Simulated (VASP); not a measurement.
VASP runs on Al3Sc (L1_2) share one base input (PBE GGA, plane waves, VASP's PBE PAW potentials (set 64)) and change the settings named in each case.

**POSCAR**
```
Al3Sc
4.1058670
  1.0000000000   0.0000000000   0.0000000000
  0.0000000000   0.9890081681   0.0000000000
  0.0000000000   0.0000000000   1.0228234378
Sc Al
1 3
Cartesian
  0.0000000000   0.0000000000   0.0000000000
  0.0000000000   0.4945040840   0.5114117189
  0.5000000000   0.0000000000   0.5114117189
  0.5060260000   0.4945040840   0.0000000000
```

File KPOINTS:
```
kpoints
0
gamma
7 7 7
```

### INCAR
```
LWAVE  =  .FALSE.
ISIF  =  2
SYSTEM  =  Al3Sc
LASPH  =  .TRUE.   ! aspherical one-centre terms
LREAL  =  .FALSE.
LMAXMIX  =  4
SIGMA  =  0.1   ! width (eV)
NELM  =  100
ALGO  =  Normal   ! blocked Davidson
ISMEAR  =  1
PREC  =  Accurate
ENCUT  =  400   ! plane-wave cut-off (eV)
LCHARG  =  .FALSE.
EDIFF  =  1E-6
GGA  =  PE
```

POTCAR, in this order: Sc_sv Al (PBE.64 set). Program: vasp_std.

| change | E(σ→0) (eV/atom) | pressure (GPa) | largest force (eV/Å) | −TS (eV) | irreducible k-points |
|---|---|---|---|---|---|
| base run | -4.8190 | -1.02 | 0.156 | -0.0014 | 64 |
| KPOINTS 2×2×2 Monkhorst-Pack mesh | -5.0437 | -2.16 | 0.120 | 0.0129 | 1 |
| KPOINTS 4×4×4 Monkhorst-Pack mesh | -4.8219 | -0.79 | 0.144 | -0.0078 | 8 |
| KPOINTS 8×8×8 Monkhorst-Pack mesh | -4.8181 | -0.84 | 0.152 | -0.0006 | 64 |
| KPOINTS 9×9×9 Monkhorst-Pack mesh | -4.8173 | -0.91 | 0.155 | -0.0013 | 125 |

Left out are runs that ran out of time, are held back, or changed the cell or the kind of run, fixed moments of cells without a moment, rows past the twelfth, gaps on odd meshes, pressures of charged cells and columns that move by less than the noise.

The compound is Al3Sc in the L1_2 structure. The cell was not relaxed at this level, it is distorted from the ideal structure.
